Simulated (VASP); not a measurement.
Computed with r2SCAN meta-GGA, VASP's PBE PAW potentials (set 64) (plane waves; VASP 6.6.1).

VASP input:

POSCAR:
```
InAgTe2
1
   -3.2191686368     3.2191686368     6.3626841248
    3.2191686368    -3.2191686368     6.3626841248
    3.2191686368     3.2191686368    -6.3626841248
In Ag Te
2 2 4
Direct
  0.5000000000   0.5000000000   0.0000000000
  0.2500000000   0.7500000000   0.5000000000
  0.0000000000   0.0000000000   0.0000000000
  0.7500000000   0.2500000000   0.5000000000
  0.3750000000   0.3663208013   0.4913208013
  0.6336791987   0.1250000000   0.0086791987
  0.8750000000   0.8836791987   0.5086791987
  0.1163208013   0.6250000000   0.9913208013
```

File KPOINTS:
```
Automatic mesh
0
Gamma
5 5 5
0 0 0
```

INCAR:
```
ALGO = Normal
EDIFF = 1E-6
EDIFFG = -0.02
ENCUT = 400
IBRION = 2
ISIF = 3
ISMEAR = 0
LASPH = .True.
LCHARG = .False.
LMAXMIX = 4
LMIXTAU = .True.
LREAL = .False.
LWAVE = .False.
METAGGA = R2SCAN
NELM = 100
NSW = 60
PREC = Accurate
SIGMA = 0.05
SYSTEM = InAgTe2
```

POTCAR, in this order: In_d Ag Te (PBE.64 set). Program: vasp_std.

Energy and stress use the plane-wave basis of the starting cell. Unless said otherwise, spin-orbit coupling is left out, though it shifts the bands of the heavy elements here.

Estimate the energy per atom (σ→0), volume per atom, band gap (on the k-mesh).

```yaml
energy per atom (σ→0): -24.066 eV/atom
band gap (on the k-mesh): 0.54 eV
volume_per_atom: 33.96 Å³/atom
```

OSZICAR:
```
...
DAV:   4    -0.192528348857E+03    0.53182E-05   -0.10329E-04  1903   0.566E-02    0.400E-02
DAV:   5    -0.192528355103E+03   -0.62459E-05   -0.50849E-05  1743   0.410E-02    0.116E-02
DAV:   6    -0.192528369095E+03   -0.13992E-04   -0.20633E-05  1607   0.271E-02    0.137E-02
DAV:   7    -0.192528374210E+03   -0.51153E-05   -0.26367E-06  1411   0.107E-02    0.850E-03
DAV:   8    -0.192528372768E+03    0.14420E-05   -0.10762E-06  1035   0.603E-03    0.489E-03
DAV:   9    -0.192528373883E+03   -0.11147E-05   -0.10129E-06  1017   0.628E-03    0.595E-04
DAV:  10    -0.192528374378E+03   -0.49531E-06   -0.26246E-07   837   0.301E-03
   5 F= -.19252837E+03 E0= -.19252837E+03  d E =-.869918E-02
```

The structure comes from a computed database's InAgTe2 entry (I-42d); how it stands against other phases isn't given here. This run relaxes it. Symmetry was kept, so distortions that lower it aren't found. The start is the result of an earlier pass.
